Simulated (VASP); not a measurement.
Method: PBE GGA, VASP's PBE PAW potentials (set 64) (plane waves; VASP).

Input for VASP

KPOINTS:
```
kpoints
0
Gamma
  3 5 1
0 0 0
```

File POSCAR:
```
ZnS(100) slab
1
    6.3042747424     0.0000000000     0.0000000000
    0.0000000000     3.8486018399     0.0000000000
    0.0000000000     0.0000000000    31.7772454878
Zn S
10 10
Direct
  0.0454017372   0.0000000000   0.7113836506
  0.4824847785   0.5000000000   0.6963908072
  0.9955759510   0.5000000000   0.6211142679
  0.4926465266   0.0000000000   0.5886780240
  0.9980651060   0.0000000000   0.5168153120
  0.4980651060   0.5000000000   0.4831846880
  0.9926465266   0.5000000000   0.4113219760
  0.4955759510   0.0000000000   0.3788857321
  0.9824847785   0.0000000000   0.3036091928
  0.5454017372   0.5000000000   0.2886163494
  0.3815957520   0.0000000000   0.7325468649
  0.8671174715   0.5000000000   0.6921413363
  0.3703553091   0.5000000000   0.6238165592
  0.8692845458   0.0000000000   0.5868295100
  0.3724728222   0.0000000000   0.5180959564
  0.8724728222   0.5000000000   0.4819040436
  0.3692845458   0.5000000000   0.4131704900
  0.8703553091   0.0000000000   0.3761834408
  0.3671174715   0.0000000000   0.3078586637
  0.8815957520   0.5000000000   0.2674531351
```

### INCAR
```
ALGO = Normal
DIPOL = 0.5 0.5 0.5
EDIFF = 1E-6
ENCUT = 400
GGA = PE
IDIPOL = 3
ISMEAR = 0
LASPH = T
LCHARG = F
LDIPOL = T
LMAXMIX = 4
LORBIT = 11
LREAL = Auto
LVHAR = T
LWAVE = F
NELM = 100
NELMIN = 4
PREC = Normal
SIGMA = 0.05
SYSTEM = ZnS(100) slab
```

POTCAR, in this order: Zn S (PBE.64 set). Program: vasp_std. Read from the step before: WAVECAR.

Output

File OUTCAR:
```
 ion  position               nearest neighbor table
   1  0.045  0.000  0.711-  11 2.22  12 2.31  12 2.31
   2  0.482  0.500  0.696-  11 2.33  11 2.33  13 2.41  12 2.43
   3  0.996  0.500  0.621-  14 2.35  14 2.35  13 2.36  12 2.40
   4  0.493  0.000  0.589-  13 2.35  13 2.35  15 2.37  14 2.38
   5  0.998  0.000  0.517-  16 2.36  16 2.36  15 2.36  14 2.37
   6  0.498  0.500  0.483-  15 2.36  15 2.36  16 2.36  17 2.37
   7  0.993  0.500  0.411-  18 2.35  18 2.35  16 2.37  17 2.38
   8  0.496  0.000  0.379-  17 2.35  17 2.35  18 2.36  19 2.40
   9  0.982  0.000  0.304-  20 2.33  20 2.33  18 2.41  19 2.43
  10  0.545  0.500  0.289-  20 2.22  19 2.31  19 2.31
  11  0.382  0.000  0.733-   1 2.22   2 2.33   2 2.33
  12  0.867  0.500  0.692-   1 2.31   1 2.31   3 2.40   2 2.43
  13  0.370  0.500  0.624-   4 2.35   4 2.35   3 2.36   2 2.41
  14  0.869  0.000  0.587-   3 2.35   3 2.35   5 2.37   4 2.38
  15  0.372  0.000  0.518-   6 2.36   6 2.36   5 2.36   4 2.37
  16  0.872  0.500  0.482-   5 2.36   5 2.36   6 2.36   7 2.37
  17  0.369  0.500  0.413-   8 2.35   8 2.35   6 2.37   7 2.38
  18  0.870  0.000  0.376-   7 2.35   7 2.35   8 2.36   9 2.41
  19  0.367  0.000  0.308-  10 2.31  10 2.31   8 2.40   9 2.43
  20  0.882  0.500  0.267-  10 2.22   9 2.33   9 2.33
  LATTYP: Found a simple orthorhombic cell.
 ALAT       =     3.8486018399
 B/A-ratio  =     1.6380688376
 C/A-ratio  =     8.2568285340
 Subroutine PRICEL returns:
 Original cell was already a primitive cell.
 Subroutine GETGRP returns: Found  4 space group operations
The static configuration has the point symmetry C_1h.
 The point group associated with its full space group is C_2v.
The dynamic configuration has the point symmetry C_1h.
 Subroutine INISYM returns: Found  4 space group operations
 Subroutine IBZKPT returns following result:
 Found      6 irreducible k-points:

 Following reciprocal coordinates:
            Coordinates               Weight
  0.000000  0.000000  0.000000      1.000000
  0.333333  0.000000  0.000000      2.000000
  0.000000  0.200000  0.000000      2.000000
  0.333333  0.200000  0.000000      4.000000
  0.000000  0.400000  0.000000      2.000000
  0.333333  0.400000  0.000000      4.000000
   k-points           NKPTS =      6   k-points in BZ     NKDIM =      6   number of bands    NBANDS=    108
   number of dos      NEDOS =    301   number of ions     NIONS =     20
   total plane-waves  NPLWV = 102400
   dimension x,y,z NGX =    32 NGY =   20 NGZ =  160
   dimension x,y,z NGXF=    64 NGYF=   40 NGZF=  320
   ions per type =              10  10
   PREC   = normal    normal or accurate (medium, high low for compatibility)
   ISTART =      1    job   : 0-new  1-cont  2-samecut
   ICHARG =      0    charge: 1-file 2-atom 10-const
   ISPIN  =      1    spin polarized calculation?
   LNONCOLLINEAR =      F non collinear calculations
   LSORBIT =      F    spin-orbit coupling
   INIWAV =      1    electr: 0-lowe 1-rand  2-diag
   ENCUT  =  400.0 eV  29.40 Ry    5.42 a.u.  10.28  6.28 51.82*2*pi/ulx,y,z
   NELM   =    100;   NELMIN=  4; NELMDL=  0     # of ELM steps
   EDIFF  = 0.1E-05   stopping-criterion for ELM
   LREAL  =      T    real-space projection
   NLSPLINE    = F    spline interpolate recip. space projectors
   LMAXMIX     =    4 max onsite mixed and CHGCAR
   VOSKOWN=      0    Vosko Wilk Nusair interpolation
   EDIFFG = 0.1E-04   stopping-criterion for IOM
   NSW    =      0    number of steps for IOM
   NBLOCK =      1;   KBLOCK =      1    inner block; outer block
   IBRION =     -1    ionic relax: 0-MD 1-quasi-New 2-CG
   NFREE  =      0    steps in history (QN), initial steepest desc. (CG)
   ISIF   =      2    stress and relaxation
   ISYM   =      2    0-nonsym 1-usesym 2-fastsym
   TEIN   =    0.0    initial temperature
   TEBEG  =    0.0;   TEEND  =   0.0 temperature during run
   SMASS  =  -3.00    Nose mass-parameter (am)
   PSTRESS=    0.0 pullay stress
   NELECT =     180.0000    total number of electrons
...
```

**OSZICAR**
```
       N       E                     dE             d eps       ncg     rms          rms(c)
DAV:   1    -0.672796585717E+02   -0.67280E+02   -0.27783E-05  1572   0.633E-02    0.763E-03
DAV:   2    -0.672796572453E+02    0.13264E-05   -0.10355E-05  1580   0.419E-02    0.694E-03
DAV:   3    -0.672796568818E+02    0.36356E-06   -0.11859E-06   920   0.551E-03    0.582E-03
DAV:   4    -0.672796564493E+02    0.43250E-06   -0.77885E-07   900   0.979E-03
   1 F= -.67279656E+02 E0= -.67279656E+02  d E =-.569252E-12
```

File OUTCAR:
```
------------------------ aborting loop because EDIFF is reached ----------------------------------------
  FORCE on cell =-STRESS in cart. coord.  units (eV):
  Direction    XX          YY          ZZ          XY          YZ          ZX
  --------------------------------------------------------------------------------------
  Total       -0.4530035     -1.6464146     -0.9764789      0.0000000      0.0000000      0.0000000
  in kB       -0.9413644     -3.4213337     -2.0291730      0.0000000      0.0000000      0.0000000
  external PRESSURE =      -2.1306237 kB  Pullay stress =       0.0000000 kB
  volume of cell :      771.00
      direct lattice vectors                 reciprocal lattice vectors
     6.304274742  0.000000000  0.000000000     0.158622529  0.000000000  0.000000000
     0.000000000  3.848601840  0.000000000     0.000000000  0.259834621  0.000000000
     0.000000000  0.000000000 31.777245488     0.000000000  0.000000000  0.031469059
 POSITION                                       TOTAL-FORCE (eV/Angst)
 -----------------------------------------------------------------------------------
      0.28623      0.00000     22.60581         0.005687      0.000000     -0.009829
      3.04172      1.92430     22.12938        -0.004018      0.000000     -0.008157
      6.27638      1.92430     19.73730         0.005209      0.000000     -0.000007
      3.10578      0.00000     18.70657         0.003218      0.000000     -0.004684
      6.29208      0.00000     16.42297        -0.013560      0.000000      0.009865
      3.13994      1.92430     15.35428        -0.013560      0.000000     -0.009865
      6.25792      1.92430     13.07068         0.003218      0.000000      0.004684
      3.12425      0.00000     12.03994         0.005209      0.000000      0.000007
      6.19385      0.00000      9.64786        -0.004018      0.000000      0.008157
      3.43836      1.92430      9.17143         0.005687      0.000000      0.009829
      2.40568      0.00000     23.27832         0.005476      0.000000     -0.011962
      5.46655      1.92430     21.99435         0.005453      0.000000     -0.004783
      2.33482      1.92430     19.82317         0.004193      0.000000      0.009196
      5.48021      0.00000     18.64783         0.000863      0.000000      0.000933
      2.34817      0.00000     16.46366        -0.012521      0.000000      0.003428
      5.50031      1.92430     15.31358        -0.012521      0.000000     -0.003428
      2.32807      1.92430     13.12942         0.000863      0.000000     -0.000933
      5.48696      0.00000     11.95407         0.004193      0.000000     -0.009196
      2.31441      0.00000      9.78290         0.005453      0.000000      0.004783
      5.55782      1.92430      8.49892         0.005476      0.000000      0.011962
 -----------------------------------------------------------------------------------
    total drift:                               -0.020909     -0.000000     -0.000486
  FREE ENERGIE OF THE ION-ELECTRON SYSTEM (eV)
  ---------------------------------------------------
  free  energy   TOTEN  =       -67.2796564493 eV

  energy  without entropy=      -67.2796564493  energy(sigma->0) =      -67.27965645

 total charge

# of ion       s       p       d       tot
------------------------------------------
    1        0.562   0.433   9.787  10.782
    2        0.514   0.441   9.796  10.751
    3        0.511   0.455   9.795  10.762
    4        0.511   0.451   9.796  10.758
    5        0.511   0.453   9.797  10.761
    6        0.511   0.453   9.797  10.761
    7        0.511   0.451   9.796  10.758
    8        0.511   0.455   9.795  10.762
    9        0.514   0.441   9.796  10.751
   10        0.562   0.433   9.787  10.782
   11        1.331   2.390   0.000   3.721
   12        1.319   2.416   0.000   3.735
   13        1.317   2.420   0.000   3.737
   14        1.316   2.425   0.000   3.740
   15        1.316   2.425   0.000   3.740
   16        1.316   2.425   0.000   3.740
   17        1.316   2.425   0.000   3.740
   18        1.317   2.420   0.000   3.737
   19        1.319   2.416   0.000   3.735
   20        1.331   2.390   0.000   3.721
--------------------------------------------------
tot         18.415  28.618  97.942 144.975
```
(Selected blocks of OUTCAR.)

### OUTCAR
```
 val. band max:       -1.8429846453   @ k =   0.0000   0.0000   0.0000

 cond. band min:       0.3073642906   @ k =   0.0000   0.0000   0.0000


 Fermi energy:        -1.6088996767

 k-point     1 :       0.0000    0.0000    0.0000
  band No.  band energies     occupation
      1     -14.8370      2.00000
      2     -14.6975      2.00000
      3     -14.4884      2.00000
      4     -14.2423      2.00000
      5     -14.0520      2.00000
      6     -13.9502      2.00000
      7     -13.8360      2.00000
      8     -13.7344      2.00000
      9     -13.4396      2.00000
     10     -13.4373      2.00000
     11      -8.3249      2.00000
     12      -8.3246      2.00000
     13      -8.2181      2.00000
     14      -8.2181      2.00000
     15      -8.1526      2.00000
     16      -8.1471      2.00000
     17      -8.1417      2.00000
     18      -8.1411      2.00000
     19      -8.1232      2.00000
     20      -8.1188      2.00000
     21      -8.0939      2.00000
     22      -8.0858      2.00000
     23      -8.0777      2.00000
     24      -8.0703      2.00000
     25      -8.0483      2.00000
     26      -8.0399      2.00000
     27      -8.0192      2.00000
     28      -8.0103      2.00000
     29      -7.9714      2.00000
     30      -7.9681      2.00000
     31      -7.9475      2.00000
     32      -7.9471      2.00000
     33      -7.9268      2.00000
     34      -7.8869      2.00000
     35      -7.8745      2.00000
     36      -7.8112      2.00000
     37      -7.7885      2.00000
     38      -7.7625      2.00000
     39      -7.7575      2.00000
     40      -7.7413      2.00000
     41      -7.7360      2.00000
     42      -7.7307      2.00000
     43      -7.6948      2.00000
     44      -7.6834      2.00000
     45      -7.6833      2.00000
     46      -7.6773      2.00000
     47      -7.6640      2.00000
     48      -7.6438      2.00000
     49      -7.6241      2.00000
     50      -7.6169      2.00000
     51      -7.5405      2.00000
...
```

The cell is a thin slab with vacuum, built from ZnS (wurtzite, the high-temperature form): (100) face.
